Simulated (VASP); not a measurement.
Method: optB86b-vdW, VASP's PBE PAW potentials (set 64) (plane waves; VASP 6.6.1).

A VASP calculation is set up with these files.

**INCAR**
```
NSW = 60   # most ionic steps
EDIFF = 1E-6   # SCF stop (eV)
PARAM2 = 1.0
PREC = Accurate
NELM = 100
LREAL = .False.   # projection in real space or not
PARAM1 = 0.1234
LCHARG = .False.
GGA = MK
SIGMA = 0.05   # width (eV)
AGGAC = 0.0
ISIF = 3
ENCUT = 520   # plane-wave cut-off (eV)
IBRION = 2   # conjugate gradients
ALGO = Normal   # blocked Davidson
LWAVE = .False.
LASPH = .True.   # aspherical one-centre terms
EDIFFG = -0.02   # ionic stop
ISMEAR = 0
LUSE_VDW = .True.
SYSTEM = Na2S
```

### KPOINTS
```
kpoints
0
Gamma
  5 5 5
```

File POSCAR:
```
Na2S
1
   -0.0000000000     3.2613232805     3.2613232805
    3.2613232805    -0.0000000000     3.2613232805
    3.2613232805     3.2613232805     0.0000000000
Na S
2 1
Direct
  0.2500000000   0.2500000000   0.2500000000
  0.7500000000   0.7500000000   0.7500000000
  0.0000000000   1.0000000000   0.0000000000
```

POTCAR, in this order: Na_pv S (PBE.64 set). Program: vasp_std.

The run wrote:

File OSZICAR:
```
       N       E                     dE             d eps       ncg     rms          rms(c)
DAV:   1     0.150751836994E+03    0.15075E+03   -0.10558E+04   280   0.149E+03
DAV:   2     0.797657057035E+01   -0.14278E+03   -0.14107E+03   292   0.377E+02
DAV:   3    -0.485994717143E+01   -0.12837E+02   -0.12187E+02   370   0.103E+02
DAV:   4    -0.511138645205E+01   -0.25144E+00   -0.25128E+00   340   0.154E+01
DAV:   5    -0.511581797889E+01   -0.44315E-02   -0.44311E-02   360   0.212E+00    0.364E+00
DAV:   6    -0.431852734690E+01    0.79729E+00   -0.17988E+00   320   0.699E+00    0.297E+00
DAV:   7    -0.426974595014E+01    0.48781E-01   -0.22788E-01   298   0.251E+00    0.197E+00
DAV:   8    -0.427749146626E+01   -0.77455E-02   -0.18220E-02   286   0.134E+00    0.580E-01
DAV:   9    -0.427742997041E+01    0.61496E-04   -0.30439E-04   376   0.155E-01    0.489E-01
DAV:  10    -0.427896644063E+01   -0.15365E-02   -0.54143E-03   280   0.475E-01    0.290E-01
DAV:  11    -0.427886146116E+01    0.10498E-03   -0.14836E-04   340   0.114E-01    0.180E-01
DAV:  12    -0.427883810474E+01    0.23356E-04   -0.91165E-05   310   0.808E-02    0.346E-02
DAV:  13    -0.427883556773E+01    0.25370E-05   -0.44623E-05   314   0.561E-02    0.233E-02
DAV:  14    -0.427883561930E+01   -0.51565E-07   -0.11427E-06   252   0.955E-03
   1 F= -.42788356E+01 E0= -.42788356E+01  d E =-.427884E+01
```

File OUTCAR:
```
------------------------ aborting loop because EDIFF is reached ----------------------------------------
  FORCE on cell =-STRESS in cart. coord.  units (eV):
  Direction    XX          YY          ZZ          XY          YZ          ZX
  --------------------------------------------------------------------------------------
  Total       -0.0205036     -0.0205036     -0.0205036      0.0000000     -0.0000000      0.0000000
  in kB       -0.4735097     -0.4735097     -0.4735097      0.0000000     -0.0000000      0.0000000
  external PRESSURE =      -0.4735097 kB  Pullay stress =       0.0000000 kB
  volume of cell :       69.38
      direct lattice vectors                 reciprocal lattice vectors
     0.000000000  3.261323281  3.261323281    -0.153312002  0.153312002  0.153312002
     3.261323281  0.000000000  3.261323281     0.153312002 -0.153312002  0.153312002
     3.261323281  3.261323281  0.000000000     0.153312002  0.153312002 -0.153312002
 POSITION                                       TOTAL-FORCE (eV/Angst)
 -----------------------------------------------------------------------------------
      1.63066      1.63066      1.63066         0.000000      0.000000      0.000000
      4.89198      4.89198      4.89198        -0.000000     -0.000000     -0.000000
      0.00000      0.00000      0.00000        -0.000000     -0.000000      0.000000
 -----------------------------------------------------------------------------------
    total drift:                                0.000000      0.000000      0.000000
  FREE ENERGIE OF THE ION-ELECTRON SYSTEM (eV)
  ---------------------------------------------------
  free  energy   TOTEN  =        -4.2788356193 eV

  energy  without entropy=       -4.2788356193  energy(sigma->0) =       -4.27883562

 reached required accuracy - stopping structural energy minimisation
```
(Selected blocks of OUTCAR.)

File OUTCAR:
```
 val. band max:        0.1726839838   @ k =   0.0000   0.0000   0.0000

 cond. band min:       2.6691879017   @ k =   0.0000   0.0000   0.0000


 Fermi energy:         0.4044486671

 k-point     1 :       0.0000    0.0000    0.0000
  band No.  band energies     occupation
      1     -22.1146      2.00000
      2     -22.1146      2.00000
      3     -22.1146      2.00000
      4     -22.0602      2.00000
      5     -22.0602      2.00000
      6     -22.0602      2.00000
      7      -9.9589      2.00000
      8       0.1727      2.00000
      9       0.1727      2.00000
     10       0.1727      2.00000
     11       2.6692      0.00000
     12       7.9602      0.00000
     13       7.9602      0.00000
     14       7.9602      0.00000

 k-point     2 :       0.2000    0.0000    0.0000
  band No.  band energies     occupation
      1     -22.1113      2.00000
      2     -22.1098      2.00000
      3     -22.1097      2.00000
      4     -22.0679      2.00000
      5     -22.0657      2.00000
      6     -22.0657      2.00000
      7      -9.8745      2.00000
      8      -0.5900      2.00000
      9       0.1258      2.00000
     10       0.1258      2.00000
     11       3.6779      0.00000
     12       7.4581      0.00000
     13       7.9909      0.00000
     14       7.9909      0.00000

 k-point     3 :       0.4000    0.0000    0.0000
  band No.  band energies     occupation
      1     -22.1015      2.00000
      2     -22.0967      2.00000
      3     -22.0967      2.00000
      4     -22.0848      2.00000
      5     -22.0798      2.00000
      6     -22.0798      2.00000
      7      -9.7318      2.00000
      8      -1.3761      2.00000
      9       0.0540      2.00000
     10       0.0540      2.00000
     11       4.8302      0.00000
     12       6.7579      0.00000
     13       7.4068      0.00000
     14       7.4068      0.00000

 k-point     4 :       0.2000    0.2000    0.0000
  band No.  band energies     occupation
...
```

The compound is Na2S in the antifluorite structure. It was relaxed first. The start is the result of an earlier pass.
